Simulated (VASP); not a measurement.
BP (zinc blende): the PBEsol highest Γ mode (no LO-TO splitting) against the volume, with the cell scaled uniformly; PBEsol's own equilibrium is at 11.552 Å³/atom. VASP (PAW), 520 eV cut-off, 16×16×16 Γ-centred mesh, Gaussian smearing of 0.010 eV, potentials B P.  These are the first row's settings; the mesh is finer where the gap is small. Fit ln ω as a straight line in ln V.

| V (Å³/atom) | ln(ω/cm⁻¹) |
|---|---|
| 10.165 | 6.8235 |
| 10.512 | 6.7907 |
| 10.858 | 6.7587 |
| 11.205 | 6.7276 |
| 11.552 | 6.6971 |
| 11.898 | 6.6674 |

Problem. Fit the rows as the text says and predict the value at 12.245.

Solution. The slope is -0.99, a mode Grüneisen parameter of 0.99. The line misses the rows by up to 0.0004 and gives 6.6393 at 12.245. The run gave 6.6383, -0.0010 from the line.

Left out are failed runs and those whose mesh is unfit for this quantity.

The compound is BP in the zinc blende structure.
